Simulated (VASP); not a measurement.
A cell of Au (fcc) near equilibrium:

```
Au
1.0
    0.00000     2.07727     2.07727
    2.07727     0.00000     2.07727
    2.07727     2.07727     0.00000
Au
1
Direct
  0.00000   0.00000   0.00000
```

These are PBE GGA, VASP's PBE PAW potentials (set 64) (plane waves; VASP) values and carry that method's errors.

```
run               ΔE (meV/atom)    σxx    σyy    σzz  largest shear component, with its sign (GPa)  largest force (eV/Å)
----------------  -------------  -----  -----  -----  --------------------------------------------  --------------------
as it is                    0.0   0.01   0.01   0.01                                          0.00                 0.000
after one change           11.5  -4.88  -4.88  -4.54                                          0.00                 0.000
```
Stress is in GPa, positive when the cell is compressed.

Which change was made?
(A) biaxial strain of -1.5 % in the xz plane
(B) isotropic strain of -0.5 %
(C) biaxial strain of +2.0 % in the xy plane
(D) uniaxial strain of +1.5 % along z

C, biaxial strain of +2.0 % in the xy plane

The compound is Au in the fcc structure.
